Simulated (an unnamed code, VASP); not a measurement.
# Sn7Ge17 (generalised stacking fault on (111) (glide set) of a Ge-Sn solid solution) in two plane-wave programs

One calculation is typed for both programs; each brings its own data sets. How far apart do they land? The cell is taken from a series of runs on this material, whose earlier steps may have relaxed, scaled, displaced or heated it; both programs get it as it stands.

Calculated with the unnamed code; plane waves, with VASP 6.6.1 beside it; PBE.

## (1) Set-up

The cell holds 48 atoms: 34 Ge and 14 Sn. Its edges and angles: a = 8.334 Å, b = 7.218 Å, c = 20.806 Å, α = 90.0°, β = 80.4°, γ = 90.0°. As first built, before any earlier steps moved the atoms or strained the cell (in the runner's words): diamond-structure Ge (a = 5.8932 A), cell with z along [111], 2 x 1 x 2 periods; the third cell vector is tilted by 0.833 of 1/2[1-10] and lengthened by 0.1 A, so the cell holds one fault (glide set); displaced by a Gaussian of 0.01 A; 14 of 48 Ge sites given to Sn at random (lattice constant by Vegard's rule between Ge and Sn). The structure's axis is c.

## (2) VASP: single point, PBE

With cell and atoms fixed, the geometry can't cause a difference; cores, projectors, grids and the points listed under the comparison can.

Lines of VASP's logs that name or quote its potential files are left out.

Input file INCAR:

```
SYSTEM = Sn7Ge17
PREC = Accurate
ENCUT = 410
EDIFF = 1E-06
NELM = 120
ISMEAR = -1
SIGMA = 0.05
LREAL = Auto
ALGO = Normal
GGA = PE
NBANDS = 392
LORBIT = 11
LWAVE = .FALSE.
LCHARG = .FALSE.
ISIF = 2
LASPH = .TRUE.
GGA_COMPAT = .FALSE.
KPAR = 4
```

Input file POSCAR:

```
Sn7Ge17
1.0
    8.3342400000      0.0000000000      0.0000000000
    0.0000000000      7.2176700000      0.0000000000
    3.4726300000      0.0000000000     20.5146400000
Ge Sn
34 14
Direct
    0.7435500000      0.5010300000      0.0207700000
    0.6207400000      0.8348200000      0.3112200000
    0.1909000000      0.4977900000      0.1447400000
    0.1704900000      0.8330400000      0.1856400000
    0.1195800000      0.8330500000      0.3106500000
    0.4923700000      0.9991100000      0.0202500000
    0.4401100000      0.0007500000      0.1451800000
    0.3695300000      0.3338500000      0.3108700000
    0.6027900000      0.1677800000      0.3519600000
    0.5504100000      0.1684100000      0.4763500000
    0.5332300000      0.5011200000      0.5182500000
    0.4832000000      0.4976800000      0.6422000000
    0.4629500000      0.8328200000      0.6847000000
    0.4124600000      0.8326800000      0.8075800000
    0.9914200000      0.9994000000      0.0211700000
    0.9205100000      0.3328600000      0.1868900000
    0.8700300000      0.3330200000      0.3109500000
    0.8539700000      0.6665200000      0.3515400000
    0.8010200000      0.6691800000      0.4772700000
    0.0513300000      0.1668100000      0.4761900000
    0.0345400000      0.5009700000      0.5188700000
    0.9828400000      0.4998400000      0.6421600000
    0.9647700000      0.8351900000      0.6836200000
    0.9111300000      0.8329800000      0.8086900000
    0.2846100000      0.0008900000      0.5182900000
    0.2344200000      0.0002000000      0.6412300000
    0.2157500000      0.3336300000      0.6841000000
    0.1626600000      0.3351400000      0.8090700000
    0.1451200000      0.6653000000      0.8507100000
    0.0919000000      0.6665600000      0.9749200000
    0.6628600000      0.3331300000      0.8077200000
    0.5913200000      0.6669100000      0.9753900000
    0.8943900000      0.1673300000      0.8501600000
    0.8458200000      0.1685400000      0.9739000000
    0.6883700000      0.4986000000      0.1455300000
    0.6741100000      0.8336700000      0.1874000000
    0.2434700000      0.5010300000      0.0199400000
    0.4200800000      0.3321300000      0.1864000000
    0.3504700000      0.6677000000      0.3528300000
    0.2996300000      0.6668900000      0.4770000000
    0.9406400000      0.9980000000      0.1451600000
    0.1032300000      0.1659800000      0.3524500000
    0.3952900000      0.1660500000      0.8504000000
    0.3445700000      0.1672300000      0.9749200000
    0.7838100000      0.9987600000      0.5182400000
    0.7341500000      0.9997600000      0.6420100000
    0.7144800000      0.3331000000      0.6838800000
    0.6464800000      0.6666700000      0.8496600000
```

Input file KPOINTS:

```
Automatic mesh
0
Gamma
2 2 1
0 0 0
```

Potentials, in the order of the species: Ge_d and Sn_d (PBE family, release 64).

On the command line:

```bash
$ mpirun -np 8 vasp_std
```

Numbers of over 12 decimals in the logs are rounded to 6 here.

The program printed:

```text
[banner, memory and clock lines left out]
running    8 mpi-ranks, on    1 nodes
[...]
|                                                                             |
|           W    W    AA    RRRRR   N    N  II  N    N   GGGG   !!!           |
|           W    W   A  A   R    R  NN   N  II  NN   N  G    G  !!!           |
|           W    W  A    A  R    R  N N  N  II  N N  N  G       !!!           |
|           W WW W  AAAAAA  RRRRR   N  N N  II  N  N N  G  GGG   !            |
|           WW  WW  A    A  R   R   N   NN  II  N   NN  G    G                |
|           W    W  A    A  R    R  N    N  II  N    N   GGGG   !!!           |
|                                                                             |
|     For optimal performance we recommend to set                             |
|       NCORE = 2 up to number-of-cores-per-socket                            |
|     NCORE specifies how many cores store one orbital (NPAR=cpu/NCORE).      |
|     This setting can greatly improve the performance of VASP for DFT.       |
|     The default, NCORE=1 might be grossly inefficient on modern             |
|     multi-core architectures or massively parallel machines. Do your        |
|     Unfortunately you need to use the default for GW and RPA                |
|     calculations (for HF NCORE is supported but not extensively tested      |
|     yet).                                                                   |
|                                                                             |

 LDA part: xc-table for (Slater+PW92), standard interpolation
 POSCAR, INCAR and KPOINTS ok, starting setup
[...]
entering main loop
       N       E                     dE             d eps       ncg     rms          rms(c)
DAV:   1     0.107335313750E+05    0.10734E+05   -0.23574E+05  3360   0.373E+03
DAV:   2     0.259341645429E+04   -0.81401E+04   -0.78300E+04  3136   0.967E+02
DAV:   3     0.206300827664E+03   -0.23871E+04   -0.22817E+04  3184   0.306E+02
DAV:   4    -0.166891638330E+03   -0.37319E+03   -0.35335E+03  3480   0.124E+02
[...]
DAV:  18    -0.191328261013E+03   -0.93873E-06   -0.12792E-05  3672   0.505E-02    0.349E-03
DAV:  19    -0.191328262828E+03   -0.18159E-05   -0.18058E-05  3576   0.249E-02    0.161E-03
DAV:  20    -0.191328263441E+03   -0.61253E-06   -0.86848E-06  2424   0.132E-02
   1 F= -.19132826E+03 E0= -.19128218E+03  d E =-.921725E-01
```

OUTCAR, selected parts (step 2):

```text
  Total       67.6419975     50.4400505     50.0157029    -25.0979251    -18.7235588     24.0750512
  in kB       87.8213445     65.4876145     64.9366731    -32.5852815    -24.3092778     31.2572580
  external PRESSURE =      72.7485440 kB  Pullay stress =       0.0000000 kB

 POSITION                                       TOTAL-FORCE (eV/Angst)
 -----------------------------------------------------------------------------------
      6.26905      3.61627      0.42609         4.922730     -3.198847      1.113897
      6.25415      6.02546      6.38457         0.801352      0.459843      0.918959
      2.09363      3.59288      2.96929        -1.182354      0.725685      0.691318
      2.06556      6.01261      3.80834         1.320104     -0.751671      0.497931
      2.07538      6.01268      6.37287        -1.013443     -0.538108     -0.954290
      4.17385      7.21125      0.41542         8.540562     -6.759764      5.127313
      4.17214      0.00541      2.97832        -0.913742     -0.851151     -0.901465
      4.15929      2.40962      6.37739         0.987792     -0.549820      0.349719
      6.24602      1.21098      7.22033        -0.020692      0.043024      0.050727
      6.24144      1.21553      9.77215        -0.830878      0.510699     -0.369625
      6.24376      3.61692     10.63171         1.013723     -0.560832      0.365705
      6.25723      3.59209     13.17450        -1.154496      0.775943     -0.323529
      6.23605      6.01102     14.04637        -0.780800     -0.596163      0.108520
      6.24197      6.01001     16.56721        -0.941161     -0.588208     -0.580394
[...]
-----------------------------------------------------------------------------------
    total drift:                                0.009088     -0.010892     -0.005208

  FREE ENERGIE OF THE ION-ELECTRON SYSTEM (eV)
  ---------------------------------------------------
  free  energy   TOTEN  =      -191.3282634410 eV

  energy  without entropy=     -191.2360909252  energy(sigma->0) =     -191.28217718

[... 3 further parts left out ...]
[key lines of the parts left out:]
E-fermi :   5.3093
```

The run ends at a pressure of 7.27 GPa, with forces up to 12 eV/Å.

## (3) the unnamed code: single point, PBE

The unnamed code runs on its default PAW (the set named soft_2) files.

The same cell, functional, mesh and smearing now go to the unnamed code, which takes its cutoff from its data sets.

Input file input.yaml:

```yaml
crystal:
  lattice:
    - [8.33424, 0.0, 0.0]
    - [0.0, 7.21767, 0.0]
    - [3.47263, 0.0, 20.51464]
  atoms:
    - { symbol: Ge, position: [0.74355, 0.50103, 0.02077] }
    - { symbol: Sn, position: [0.68837, 0.4986, 0.14553] }
    - { symbol: Sn, position: [0.67411, 0.83367, 0.1874] }
    - { symbol: Ge, position: [0.62074, 0.83482, 0.31122] }
    - { symbol: Sn, position: [0.24347, 0.50103, 0.01994] }
    - { symbol: Ge, position: [0.1909, 0.49779, 0.14474] }
    - { symbol: Ge, position: [0.17049, 0.83304, 0.18564] }
    - { symbol: Ge, position: [0.11958, 0.83305, 0.31065] }
    - { symbol: Ge, position: [0.49237, 0.99911, 0.02025] }
    - { symbol: Ge, position: [0.44011, 0.00075, 0.14518] }
    - { symbol: Sn, position: [0.42008, 0.33213, 0.1864] }
    - { symbol: Ge, position: [0.36953, 0.33385, 0.31087] }
    - { symbol: Sn, position: [0.35047, 0.6677, 0.35283] }
    - { symbol: Sn, position: [0.29963, 0.66689, 0.477] }
    - { symbol: Ge, position: [0.60279, 0.16778, 0.35196] }
    - { symbol: Ge, position: [0.55041, 0.16841, 0.47635] }
    - { symbol: Ge, position: [0.53323, 0.50112, 0.51825] }
    - { symbol: Ge, position: [0.4832, 0.49768, 0.6422] }
    - { symbol: Ge, position: [0.46295, 0.83282, 0.6847] }
    - { symbol: Ge, position: [0.41246, 0.83268, 0.80758] }
    - { symbol: Ge, position: [0.99142, 0.9994, 0.02117] }
    - { symbol: Sn, position: [0.94064, 0.998, 0.14516] }
    - { symbol: Ge, position: [0.92051, 0.33286, 0.18689] }
    - { symbol: Ge, position: [0.87003, 0.33302, 0.31095] }
    - { symbol: Ge, position: [0.85397, 0.66652, 0.35154] }
    - { symbol: Ge, position: [0.80102, 0.66918, 0.47727] }
    - { symbol: Sn, position: [0.10323, 0.16598, 0.35245] }
    - { symbol: Ge, position: [0.05133, 0.16681, 0.47619] }
    - { symbol: Ge, position: [0.03454, 0.50097, 0.51887] }
    - { symbol: Ge, position: [0.98284, 0.49984, 0.64216] }
    - { symbol: Ge, position: [0.96477, 0.83519, 0.68362] }
    - { symbol: Ge, position: [0.91113, 0.83298, 0.80869] }
    - { symbol: Ge, position: [0.28461, 0.00089, 0.51829] }
    - { symbol: Ge, position: [0.23442, 0.0002, 0.64123] }
    - { symbol: Ge, position: [0.21575, 0.33363, 0.6841] }
    - { symbol: Ge, position: [0.16266, 0.33514, 0.80907] }
    - { symbol: Ge, position: [0.14512, 0.6653, 0.85071] }
    - { symbol: Ge, position: [0.0919, 0.66656, 0.97492] }
    - { symbol: Sn, position: [0.39529, 0.16605, 0.8504] }
    - { symbol: Sn, position: [0.34457, 0.16723, 0.97492] }
    - { symbol: Sn, position: [0.78381, 0.99876, 0.51824] }
    - { symbol: Sn, position: [0.73415, 0.99976, 0.64201] }
    - { symbol: Sn, position: [0.71448, 0.3331, 0.68388] }
    - { symbol: Ge, position: [0.66286, 0.33313, 0.80772] }
    - { symbol: Sn, position: [0.64648, 0.66667, 0.84966] }
    - { symbol: Ge, position: [0.59132, 0.66691, 0.97539] }
    - { symbol: Ge, position: [0.89439, 0.16733, 0.85016] }
    - { symbol: Ge, position: [0.84582, 0.16854, 0.9739] }
kpoints:
  mp_grid: { grid: [2, 2, 1] }
hamiltonian:
  xc: pbe
scf:
  occupations: { method: fermi_dirac, width: 0.05 }
output:
  forces: true
```

On the command line:

```bash
$ dft run input.yaml --threads 4 --pin off --max-ram 8192MiB --backend cpu --events-out ev --progress --plain --runs-dir out
```

The program printed:

```text
Engine: dft, aarch64-unknown-linux-gnu
Pseudopotentials: kind: paw
Pseudopotential: Ge, paw, valence charge 14, recommended cutoff 420 eV (normal), Ge.paw
Pseudopotential: Sn, paw, valence charge 14, recommended cutoff 420 eV (normal), Sn.paw
Functional definition: PBE
  parameter kappa = 0.804
  parameter beta = 0.066725
  exchange = pbe_x(kappa = kappa, mu = beta*pi^2/3)
  correlation = pbe_c(beta = beta)
Crystal: 48 atoms, lattice volume = 1234.033 Å³
Basis set: ecut = 420 eV, 24135 PW (Γ), exchange–correlation on 120×100×288 points (8 copies of the dense FFT grid, shifted against one another)
Bands: 384, of which v1, the nominal top of the filled ones, is band 336 counted from 1 (335 counted from 0)
Symmetry: 1 space group operations
Space group: P1 (ITA 1), of the structure as read, at distance tolerance 1.1e-4 Å
k-points: 4
Non-local potential: Ge, projectors of the file, l = 0: 2, l = 1: 2, l = 2: 3, l = 3: 1
Non-local potential: Sn, projectors of the file, l = 0: 2, l = 1: 2, l = 2: 2, l = 3: 2
PAW form: soft (Blöchl's): semilocal exchange-correlation on the pseudo side does not see the compensation charge
PAW one-centre angular grid: Ge, 590 points (default); XC on 64 Gauss nodes
PAW one-centre angular grid: Sn, 590 points (default); XC on 64 Gauss nodes
Initial density: superposition of atomic densities (neutral atoms: chi_scale 0, normalization atom), corrected by the library's trained network
Initial wavefunctions: pseudopotential atomic-orbital guess
Functional: x = pbe(κ = 0.804, μ = 0.219515), c = pbe(β = 0.066725)
SCF iter   1: F=—  HF=-230352.317865 eV  |F-HF|=—  |Δ(HF+E_count)|=         —  Δρ=2.36e-3  dr2=1.05e0  ethr=1.77e-3  ⟨swp⟩=6.0  Hψ=5575  notcnv=0  defer=37
preconditioner: auto → LDOS  [metal: Δε(μ)=0.040 eV  Ē_g=20.869 eV  σ=0.050 eV  W_gap=0.19  n_scr=314 (ndim 8)  ℏωp=27.4 eV  f_vac=0.073  D(μ)=9.13/eV (n_scr^D=28)  β→1.0]
SCF iter   2: F=—  HF=-230352.297631 eV  |F-HF|=—  |Δ(HF+E_count)|=   2.02e-2  Δρ=1.43e-3  dr2=3.68e-1  ethr=1.57e-4  ⟨swp⟩=2.0  Hψ=1879  notcnv=0  defer=123
SCF iter   3: F=—  HF=-230352.270604 eV  |F-HF|=—  |Δ(HF+E_count)|=   2.70e-2  Δρ=4.07e-4  dr2=1.22e-2  ethr=5.48e-5  ⟨swp⟩=2.0  Hψ=1734  notcnv=0  defer=123
SCF iter   4: F=—  HF=-230352.269154 eV  |F-HF|=—  |Δ(HF+E_count)|=   1.45e-3  Δρ=1.06e-4  dr2=5.26e-4  ethr=1.82e-6  ⟨swp⟩=2.0  Hψ=2696  notcnv=0  defer=123
SCF iter   5: F=—  HF=-230352.269121 eV  |F-HF|=—  |Δ(HF+E_count)|=   3.27e-5  Δρ=3.57e-5  dr2=4.09e-5  ethr=7.82e-8  ⟨swp⟩=2.0  Hψ=2692  notcnv=0  defer=123
SCF iter   6: F=—  HF=-230352.268736 eV  |F-HF|=—  |Δ(HF+E_count)|=   3.85e-4  Δρ=1.32e-5  dr2=4.22e-6  ethr=6.09e-9  ⟨swp⟩=2.0  Hψ=2203  notcnv=0  defer=123
SCF iter   7: F=—  HF=-230352.268737 eV  |F-HF|=—  |Δ(HF+E_count)|=   1.12e-6  Δρ=5.41e-6  dr2=8.34e-7  ethr=6.27e-10  ⟨swp⟩=2.0  Hψ=2060  notcnv=0  defer=123
SCF iter   8: F=—  HF=-230352.268737 eV  |F-HF|=—  |Δ(HF+E_count)|=   1.19e-7  Δρ=1.98e-6  dr2=1.19e-7  ethr=1.24e-10  ⟨swp⟩=2.0  Hψ=2069  notcnv=0  defer=123
SCF iter   9: F=-230352.268737 eV  HF=-230352.268737 eV  |F-HF|=5.62e-9  |Δ(HF+E_count)|=   1.40e-8  Δρ=7.17e-7  dr2=1.46e-8  ethr=1.49e-11  ⟨swp⟩=4.0  Hψ=4607  notcnv=0
SCF 1 converged in 9 iterations: F = -230352.268737 eV  dr2 = 1.46e-8
  greatest PAW one-centre occupation: 0.999 electrons in one spin orbital (limit 2), on the Ge atom at site 8 (counted from 0), in its partial waves of l = 2
SCF converged after 9 iterations
Free energy (F): -230352.268737 eV
Harris-Foulkes:  -230352.268737 eV  (|F-HF|=5.62e-9)
Internal energy: -230352.176362 eV  (E = F + TS)
E sigma→0 (E₀):  -230352.222550 eV
Entropy (-TS):   -0.092375 eV (-1.924 meV/atom)
Fermi energy:    8.390726 eV
--- Per-component energies (eV) ---
  E_band       = -6805.190856
  E_kinetic    = 6439.617014
  E_local      = -101196.225474  (includes V_loc(G=0)·N_el)
  E_nonlocal   = 13770.015668
  E_hartree    = 46677.304701
  E_xc         = -7926.920024
  E_vxc        = -3545.845609  (∫ρ·V_xc dr)
  E_paw        = -126595.240954  (= ΣΔE_a)
  E_vpaw       = -15627.371488  (= ΣTr[D̂ρ^β])
  E_aug_tail   = 0.010877  (compensation charges beyond the density's cutoff)
  E_ewald      = -61520.738171
  E_smearing   = -0.092375  (= −TS)
  E_closure    = -0.000000  (closes the sum)
  Σ components = -230352.268737   (vs F -230352.268737, Δ=0.00e0)
--- Forces (eV/Å), atoms counted from 1 ---
  atom   1  Ge     4.92916219    -3.19875567     1.11120439
  atom   2  Sn     1.36023449    -0.65504500    -1.22100456
  atom   3  Sn    -1.67010035     0.64840732     0.96015861
  atom   4  Ge     0.80240979     0.46118595     0.92035840
  atom   5  Sn     7.62022309    -4.61492153     4.25993893
  atom   6  Ge    -1.18480502     0.72340942     0.69396617
  atom   7  Ge     1.32219299    -0.75261487     0.49874272
  atom   8  Ge    -1.01500313    -0.54008796    -0.95521353
  atom   9  Ge     8.40617796    -6.63492231     5.02966641
  atom  10  Ge    -0.91491375    -0.85328188    -0.90099664
  atom  11  Sn    -1.28011758    -0.82009019     0.66213146
  atom  12  Ge     0.98910163    -0.55046766     0.35042575
  atom  13  Sn     0.26430585    -0.02782294    -1.82102257
  atom  14  Sn     0.11600970     0.06289854     1.73777286
  atom  15  Ge    -0.02083708     0.04530164     0.05053425
  atom  16  Ge    -0.83196856     0.51229618    -0.36960967
  atom  17  Ge     1.01545506    -0.56011580     0.36512149
  atom  18  Ge    -1.15548235     0.77522056    -0.32383095
  atom  19  Ge    -0.78036923    -0.59693775     0.10859824
  atom  20  Ge    -0.94285020    -0.59045335    -0.58138530
  atom  21  Ge     4.50668458    -3.46960087     1.03667856
  atom  22  Sn     1.34880642     1.14268210    -0.69557341
  atom  23  Ge     1.11810824     0.48482415     0.68508601
  atom  24  Ge    -0.96471622     0.58765113    -0.39428684
[...]
atom  41  Sn    -0.06668405     0.30708065    -1.86722614
  atom  42  Sn    -0.34189987    -1.64104337     1.36761996
  atom  43  Sn     0.22042142     1.58292649     0.54363892
  atom  44  Ge     0.99269648    -0.50976020     0.56989315
  atom  45  Sn    -0.26638111    -0.07619230     0.29199273
  atom  46  Ge    -4.67975256     3.33229167    -1.32149239
  atom  47  Ge     0.02618938     0.00707674    -0.05447570
  atom  48  Ge    -4.70752027     3.30545578    -2.34159474
  max |Σ_I F_I| component: 4.59e-6 eV/Å
```

Run time: 59 s. Hardware: 4 threads of Arm Neoverse V1, shared host; peak memory 5.3 GiB.

The column dr2 measures how far the density is from self-consistency, as an energy; F and HF (Harris–Foulkes) agree once it is small.

## (4) Comparison

Known differences besides the potentials themselves: the cutoff is 420 eV in the unnamed code and 410 eV in VASP (PREC = Accurate, projectors in real space). Total energies have different zeros and are not compared.

Forces on 7 of the 48 atoms, those with the largest forces and the largest differences (eV/Å; atoms numbered as in POSCAR):

```tsv
atom	unnamed code x, y, z	VASP x, y, z
Ge1	4.929, -3.199, 1.111	4.923, -3.199, 1.114
Ge6	8.406, -6.635, 5.030	8.541, -6.760, 5.127
Ge30	-8.506, 6.371, -4.692	-8.629, 6.484, -4.779
Ge32	-4.680, 3.332, -1.321	-4.673, 3.332, -1.324
Ge34	-4.708, 3.305, -2.342	-4.703, 3.303, -2.343
Sn37	7.620, -4.615, 4.260	7.745, -4.734, 4.345
Sn44	-7.580, 4.914, -2.614	-7.713, 5.046, -2.712
```

The forces differ by 33 meV/Å r.m.s., which is 1.5 % of the r.m.s. force of 2.198 eV/Å (both taken over all components).

## (5) Summary of results

- r.m.s. force difference (single point, PBE): 1.5 % of the r.m.s. force

The r.m.s. force difference is 1.5 % of the r.m.s. force (single point, PBE), within the 3 % picked in this series as the mark of a large difference. How closely two codes agree says nothing of how well the functional describes the real material.

[Lines on the potential files, build, host, timing and source positions are cut from VASP's logs without a mark.]

[Logs are printed without paths, hosts, clocks, repeated set-up lines and the standing remarks that a program may print on its own settings, such as how far it seeks lower states.]

[Hosts, paths, dates, database ids (printed as entryN), source tags and the programs' standing remarks are cut or masked in the printed files.]

[VASP runs that did not converge can be left out without a line of their own.]
